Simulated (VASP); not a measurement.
# Ge3P4 (C2/m) in VASP: relaxation of cell and atoms with PBE

Aim: the relaxation of cell and atoms of Ge3P4 with PBE.

Program: VASP 6.6.1. These are calculated values, not measurements. Logs are shortened: lines on timing, memory, paths and dates and some standing lists are left out, and cuts for length are marked.

## 1. The structure

Symmetry: C2/m, No. 12, monoclinic system. Conventional cell: a = 11.237 Å, b = 3.840 Å, c = 6.273 Å, α = 90.00°, β = 104.95°, γ = 90.00°. Ge (site symmetry 2/m) has 6 P at 2.58 to 2.60 Å as nearest neighbours. Around Ge (site symmetry m) lie 4 P at 2.33 to 2.52 Å. P (site symmetry m) has 3 Ge at 2.33 to 2.60 Å as nearest neighbours. P (site symmetry m) has 4 Ge at 2.41 to 2.58 Å as nearest neighbours.

The cell was built by a generator and needn't be a form met in nature.

## 2. Relaxation of cell and atoms, PBE

INCAR reads:

```
SYSTEM = Ge3P4
PREC = Accurate
ENCUT = 520
EDIFF = 1E-6
ISMEAR = 0
SIGMA = 0.1
LREAL = .FALSE.
LASPH = .TRUE.
NELM = 120
ALGO = Normal
ISIF = 3
LWAVE = .FALSE.
LCHARG = .FALSE.
GGA = PE
IBRION = 2
NSW = 90
EDIFFG = -0.01
KPAR = 4
```

KPOINTS reads:

```
Automatic mesh
0
G
  8 8 6
  0 0 0
```

POSCAR reads:

```
Ge3P4
1.0
    5.6187293900     -1.9200000000      0.0000000000
    5.6187293900      1.9200000000      0.0000000000
   -1.6179401700      0.0000000000      6.0605773300
Ge P
3 4
Direct
    0.0000000000      0.0000000000      0.0000000000
    0.6804396400      0.6804396400      0.6459393100
    0.3195603600      0.3195603600      0.3540606900
    0.6572628600      0.6572628600      0.0045653900
    0.3427371400      0.3427371400      0.9954346100
    0.1068097200      0.1068097200      0.4171862300
    0.8931902800      0.8931902800      0.5828137700
```

Potentials or basis: VASP PAW PBE potentials, release 64 (Ge_d, P).

On the command line:

```sh
cat potpaw_PBE.64/Ge_d/POTCAR potpaw_PBE.64/P/POTCAR > POTCAR
mpirun -np 4 vasp_std > vasp.out
```

OUTCAR:

```text
SYSTEM = Ge3P4
   PREC = Accurate
   ENCUT = 520
   EDIFF = 1E-6
   ISMEAR = 0
   LREAL = .FALSE.
   LASPH = .TRUE.
   NELM = 120
   ISIF = 3
   GGA = PE
   IBRION = 2
   NSW = 90
   EDIFFG = -0.01

 ion  position               nearest neighbor table
   1  0.000  0.000  0.000-   6 2.58   7 2.58   4 2.60   4 2.60   5 2.60   5 2.60
   2  0.680  0.680  0.646-   4 2.33   6 2.41   6 2.41   7 2.52
   3  0.320  0.320  0.354-   5 2.33   7 2.41   7 2.41   6 2.52
   4  0.657  0.657  0.005-   2 2.33   1 2.60   1 2.60   5 2.85   5 2.85
   5  0.343  0.343  0.995-   3 2.33   1 2.60   1 2.60   4 2.85   4 2.85
   6  0.107  0.107  0.417-   2 2.41   2 2.41   3 2.52   1 2.58   7 2.85
   7  0.893  0.893  0.583-   3 2.41   3 2.41   2 2.52   1 2.58   6 2.85

  LATTYP: Found a base centered monoclinic cell.
 ALAT       =    11.2374587800
 B/A-ratio  =     0.3417142679
 C/A-ratio  =     0.5582066803
 COS(beta)  =    -0.2579284905

  Lattice vectors:

 A1 = (   5.6187293900,  -1.9200000000,   0.0000000000)
 A2 = (   5.6187293900,   1.9200000000,   0.0000000000)
 A3 = (  -1.6179401700,   0.0000000000,   6.0605773300)

Analysis of symmetry for initial positions (statically):
=====================================================================
 Subroutine PRICEL returns:
 Original cell was already a primitive cell.

 Routine SETGRP: Setting up the symmetry group for a
 base centered monoclinic supercell.

 Subroutine GETGRP returns: Found  4 space group operations
 (whereof  4 operations were pure point group operations)
 out of a pool of  4 trial point group operations.

The static configuration has the point symmetry C_2h.

Analysis of symmetry for dynamics (positions and initial velocities):
=====================================================================
 Subroutine PRICEL returns:
 Original cell was already a primitive cell.

 Routine SETGRP: Setting up the symmetry group for a
 base centered monoclinic supercell.

 Subroutine GETGRP returns: Found  4 space group operations
 (whereof  4 operations were pure point group operations)
 out of a pool of  4 trial point group operations.

The dynamic configuration has the point symmetry C_2h.

 Subroutine INISYM returns: Found  4 space group operations
 (whereof  4 operations are pure point group operations),
 and found     1 'primitive' translations

----------------------------------------------------------------------------------------

                                     Primitive cell

  volume of cell :     130.7625

  direct lattice vectors                    reciprocal lattice vectors
     5.618729390 -1.920000000  0.000000000     0.088988091 -0.260416667  0.023756385
     5.618729390  1.920000000  0.000000000     0.088988091  0.260416667  0.023756385
    -1.617940170  0.000000000  6.060577330     0.000000000  0.000000000  0.165000782

  length of vectors
     5.937720098  5.937720098  6.272824560     0.276224703  0.276224703  0.165000782

  position of ions in fractional coordinates (direct lattice)
     0.000000000  0.000000000  0.000000000
     0.680439640  0.680439640  0.645939310
     0.319560360  0.319560360  0.354060690
     0.657262860  0.657262860  0.004565390
     0.342737140  0.342737140  0.995434610
     0.106809720  0.106809720  0.417186230
     0.893190280  0.893190280  0.582813770

  ion indices of the primitive-cell ions
   primitive index   ion index
                 1           1
                 2           2
                 3           3
                 4           4
                 5           5
                 6           6
                 7           7

----------------------------------------------------------------------------------------

 KPOINTS: Automatic mesh

Automatic generation of k-mesh.
 Grid dimensions read from file:
 generate k-points for:    8    8    6

 Generating k-lattice:

  Cartesian coordinates                     Fractional coordinates (reciprocal lattice)
     0.011123511 -0.032552083  0.002969548     0.125000000  0.000000000  0.000000000
     0.011123511  0.032552083  0.002969548     0.000000000  0.125000000  0.000000000
     0.000000000  0.000000000  0.027500130     0.000000000  0.000000000  0.166666667

  Length of vectors
     0.034528088  0.034528088  0.027500130

  Shift w.r.t. Gamma in fractional coordinates (k-lattice)
     0.000000000  0.000000000  0.000000000

 Subroutine IBZKPT returns following result:
 ===========================================

 Found    114 irreducible k-points:

 Following reciprocal coordinates:
            Coordinates               Weight
  0.000000  0.000000  0.000000      1.000000
  0.125000  0.000000 -0.000000      4.000000
  0.250000  0.000000 -0.000000      4.000000
  0.375000  0.000000 -0.000000      4.000000
  0.500000  0.000000 -0.000000      2.000000
  0.125000  0.125000 -0.000000      2.000000
[... 16 lines left out ...]
  0.125000  0.000000  0.166667      4.000000
  0.250000  0.000000  0.166667      4.000000
 [... further k-points ...]
   k-points           NKPTS =    114   k-points in BZ     NKDIM =    114   number of bands    NBANDS=     37
   number of dos      NEDOS =    301   number of ions     NIONS =      7
   total plane-waves  NPLWV = 110592
   dimension x,y,z NGX =    48 NGY =   48 NGZ =   48
   dimension x,y,z NGXF=    96 NGYF=   96 NGZF=   96
   ions per type =               3   4
   NGX,Y,Z   is equivalent  to a cutoff of  13.44, 13.44, 12.72 a.u.
   NGXF,Y,Z  is equivalent  to a cutoff of  26.88, 26.88, 25.44 a.u.
 SYSTEM =  Ge3P4
   PREC   = accura    normal or accurate (medium, high low for compatibility)
   ISTART =      0    job   : 0-new  1-cont  2-samecut
   ICHARG =      2    charge: 1-file 2-atom 10-const
   ISPIN  =      1    spin polarized calculation?
   LNONCOLLINEAR =      F non collinear calculations
   LSORBIT =      F    spin-orbit coupling
   LASPH  =      T    aspherical Exc in radial PAW
   ENCUT  =  520.0 eV  38.22 Ry    6.18 a.u.  11.04 11.04 11.66*2*pi/ulx,y,z
   NELM   =    120;   NELMIN=  2; NELMDL= -5     # of ELM steps
   EDIFF  = 0.1E-05   stopping-criterion for ELM
   LREAL  =      F    real-space projection
   EDIFFG = -.1E-01   stopping-criterion for IOM
   NSW    =     90    number of steps for IOM
   IBRION =      2    ionic relax: 0-MD 1-quasi-New 2-CG
   NFREE  =      1    steps in history (QN), initial steepest desc. (CG)
   ISIF   =      3    stress and relaxation
   ISYM   =      2    0-nonsym 1-usesym 2-fastsym
   POTIM  = 0.5000    time-step for ionic-motion
   TEBEG  =    0.0;   TEEND  =   0.0 temperature during run
   PSTRESS=    0.0 pullay stress
   NELECT =      62.0000    total number of electrons
   NUPDOWN=      -1.0000    fix difference up-down
   EMIN   =  10.00;   EMAX   =-10.00  energy-range for DOS
   EFERMI =   0.00;   METHOD = LEGACY
   ISMEAR =     0;   SIGMA  =   0.10  broadening in eV -4-tet -1-fermi 0-gaus
   EFERMI_NEDOS =   21; number of points for ismear=-14 and -15
   IALGO  =     38    algorithm
   IMIX   =      4    mixing-type and parameters
     AMIX     =   0.40;   BMIX     =  1.00
     AMIX_MAG =   1.60;   BMIX_MAG =  1.00
  volume/ion in A,a.u.               =      18.68       126.06
  Fermi-wavevector in a.u.,A,eV,Ry     =   1.276569  2.412366 22.172439  1.629628
  Thomas-Fermi vector in A             =   2.409218
   LORBIT       =      0    0 simple, 1 ext, 2 COOP (PROOUT), +10 PAW based schemes
   GGA     = PE    functional components
   LHFCALC =     F    Hartree Fock is set to
   AEXX    =    0.0000 exact exchange contribution
   IVDW    =     0    specifies the selected vdW correction
   LEPSILON=     F    determine dielectric tensor
   LRPA    =     F    only Hartree local field effects (RPA)
 conjugate gradient relaxation of ions
 non-spin polarized calculation
 Gauss-broadening in eV      SIGMA  =   0.10
  energy-cutoff  :      520.00
  volume of cell :      130.76
 maximum number of plane-waves:      3549
 NGX is ok and might be reduce to    48
   NGX = 23   NGY = 23   NGZ = 23

--------------------------------------- Ionic step        1  -------------------------------------------

 number of electron      61.9999981 magnetization

 Free energy of the ion-electron system (eV)
  ---------------------------------------------------
  ext. energy  EPLUGINS =         0.00000000
  ---------------------------------------------------
  free energy    TOTEN  =       -33.87312990 eV

  energy without entropy =      -33.86516008  energy(sigma->0) =      -33.86914499

------------------------ aborting loop because EDIFF is reached ----------------------------------------

  FORCE on cell =-STRESS in cart. coord.  units (eV):
  Direction    XX          YY          ZZ          XY          YZ          ZX
  --------------------------------------------------------------------------------------
  -------------------------------------------------------------------------------------
  Total       -1.4314981     -0.9388446      2.2388540      0.0000000      0.0000000      1.1228818
  in kB      -17.5395322    -11.5032610     27.4317189      0.0000000      0.0000000     13.7581898
  external PRESSURE =      -0.5370248 kB  Pullay stress =       0.0000000 kB
[... 104 lines left out ...]
  FREE ENERGIE OF THE ION-ELECTRON SYSTEM (eV)
  ---------------------------------------------------
  free  energy   TOTEN  =       -33.9602181023 eV

  energy  without entropy=      -33.9513703478  energy(sigma->0) =      -33.95579423

[... ionic steps 4 to 21 ...]

--------------------------------------- Ionic step       22  -------------------------------------------

 number of electron      62.0000008 magnetization

------------------------ aborting loop because EDIFF is reached ----------------------------------------

  FORCE on cell =-STRESS in cart. coord.  units (eV):
  Direction    XX          YY          ZZ          XY          YZ          ZX
  --------------------------------------------------------------------------------------
  -------------------------------------------------------------------------------------
  Total        0.0024211      0.0067391     -0.0127599      0.0000000      0.0000000      0.0144001
  in kB        0.0289182      0.0804939     -0.1524083      0.0000000      0.0000000      0.1720000
  external PRESSURE =      -0.0143320 kB  Pullay stress =       0.0000000 kB
[... 67 lines left out ...]
  energy  without entropy=      -34.0308198616  energy(sigma->0) =      -34.03510286

--------------------------------------- Ionic step       24  -------------------------------------------

 number of electron      62.0000007 magnetization

 Free energy of the ion-electron system (eV)
  ---------------------------------------------------
  ext. energy  EPLUGINS =         0.00000000
  ---------------------------------------------------
  free energy    TOTEN  =       -34.03940807 eV

  energy without entropy =      -34.03084912  energy(sigma->0) =      -34.03512860

 E-fermi :   6.5505     XC(G=0): -10.3776

 val. band max:        6.5376635372   @ k =  -0.3750   0.5000   0.3333
 cond. band min:       6.5598553585   @ k =   0.3750   0.1250   0.1667
 fundamental gap:      0.0221918213
 Fermi energy:         6.5505095917

 k-point     1 :       0.0000    0.0000    0.0000
  band No.  band energies     occupation
      1     -18.6541      2.00000
      2     -18.6405      2.00000
      3     -18.6373      2.00000
      4     -18.6335      2.00000
      5     -18.6320      2.00000
      6     -18.6249      2.00000
[... 949 lines left out ...]
     36       9.6562      0.00000
     37      10.2198      0.00000

 [... further k-points ...]

------------------------ aborting loop because EDIFF is reached ----------------------------------------

  FORCE on cell =-STRESS in cart. coord.  units (eV):
  Direction    XX          YY          ZZ          XY          YZ          ZX
  --------------------------------------------------------------------------------------
  -------------------------------------------------------------------------------------
  Total       -0.0397543     -0.0247663     -0.0353554      0.0000000      0.0000000      0.0164273
  in kB       -0.4747599     -0.2957680     -0.4222262      0.0000000      0.0000000      0.1961807
  external PRESSURE =      -0.3975847 kB  Pullay stress =       0.0000000 kB
[... 22 lines left out ...]
  FREE ENERGIE OF THE ION-ELECTRON SYSTEM (eV)
  ---------------------------------------------------
  free  energy   TOTEN  =       -34.0394080742 eV

  energy  without entropy=      -34.0308491175  energy(sigma->0) =      -34.03512860

 reached required accuracy - stopping structural energy minimisation
```

Wall time 18 min (4 MPI ranks of Intel Xeon 6975P-C (Granite Rapids), shared host); peak memory 0.63 GiB.

What came out:

* Free energy: -34.0394 eV
* Relaxed volume: 19.17 Å³/atom
* Relaxed cell: a = 5.908 Å, b = 5.908 Å, c = 6.518 Å, α = 101.72°, β = 101.72°, γ = 37.13°
* Space group after relaxing (to 0.05 Å): C2/m (No. 12)
* Energy gained by relaxing: 23.8 meV/atom
* Ionic steps: 24
* Pressure after relaxing: 0.0 GPa
* Largest force after relaxing: 0.006 eV/Å
* Band gap on the k mesh: none (metal or under the smearing width)

Forces on the atoms (eV/Å):
```
Ge   0.000  0.000  0.000
Ge   0.000  0.000  0.003
Ge   0.000  0.000 -0.003
P    0.000  0.000  0.002
P    0.000  0.000 -0.002
P    0.006  0.000  0.000
P   -0.006  0.000  0.000
```

Step by step:
```csv
step,energy change (eV),largest force (eV/Å),pressure (GPa),volume (Å³)
1,0.0000,0.5488,-0.05,130.76
2,-0.0805,0.4478,0.42,130.61
3,-0.0871,0.5255,0.74,130.53
4,-0.1253,0.2537,0.31,132.22
5,-0.1306,0.2537,0.05,133.25
6,-0.1443,0.1221,-0.17,134.17
7,-0.1449,0.1668,-0.26,134.45
8,-0.1529,0.1573,0.04,134.07
9,-0.1571,0.1930,0.51,133.55
10,-0.1623,0.1003,0.12,134.33
11,-0.1626,0.1394,-0.20,134.80
12,-0.1628,0.1287,-0.14,134.67
13,-0.1645,0.0656,-0.15,134.59
14,-0.1652,0.0352,-0.14,134.50
15,-0.1659,0.0284,0.05,134.08
16,-0.1659,0.0282,0.13,134.02
17,-0.1659,0.0290,0.05,134.05
18,-0.1659,0.0282,0.12,134.03
19,-0.1662,0.0210,0.02,134.12
20,-0.1662,0.0223,-0.01,134.15
21,-0.1663,0.0169,0.03,134.13
22,-0.1663,0.0142,0.00,134.14
23,-0.1663,0.0140,0.01,134.14
24,-0.1663,0.0059,-0.04,134.16
```

Final structure:
```xyz
7
Lattice="5.6000 -1.8811 0.0980 5.6000 1.8811 0.0980 -1.5075 0.0000 6.3416" Properties=species:S:1:pos:R:3 pbc="T T T"
Ge    0.0000    0.0000    0.0000
Ge    6.6721    0.0000    4.1423
Ge    3.0203    0.0000    2.3952
P     5.9247    0.0000    6.3699
P     3.7677    0.0000    0.1677
P     0.6050    0.0000    2.6406
P     9.0874    0.0000    3.8969
```

Levels at points of the mesh, in eV from the Fermi level:
| k point | band 27 | band 28 | band 29 | band 30 | band 31 | band 32 | band 33 | band 34 | band 35 | band 36 |
| --- | --- | --- | --- | --- | --- | --- | --- | --- | --- | --- |
| (0.00, 0.00, 0.00) | -2.32 | -1.87 | -1.80 | -1.01 | -0.53 | -0.20 | 1.01 | 1.04 | 1.86 | 2.46 |
| (0.50, 0.00, 0.00) | -3.75 | -3.09 | -2.46 | -2.13 | -1.71 | 2.15 | 2.29 | 2.43 | 2.72 | 2.90 |
| (0.50, 0.50, 0.00) | -2.42 | -2.10 | -1.63 | -1.52 | -0.51 | 0.41 | 0.82 | 1.04 | 1.91 | 2.32 |
| (0.00, 0.00, 0.50) | -2.59 | -1.96 | -1.56 | -1.44 | -0.87 | -0.26 | 0.74 | 1.35 | 3.35 | 3.54 |
| (0.50, 0.00, 0.50) | -3.24 | -3.20 | -2.93 | -1.92 | -1.88 | -0.52 | 0.49 | 1.76 | 2.03 | 2.72 |
| (0.50, 0.50, 0.50) | -3.00 | -2.69 | -2.38 | -1.51 | 0.06 | 0.66 | 0.90 | 1.94 | 2.36 | 2.48 |
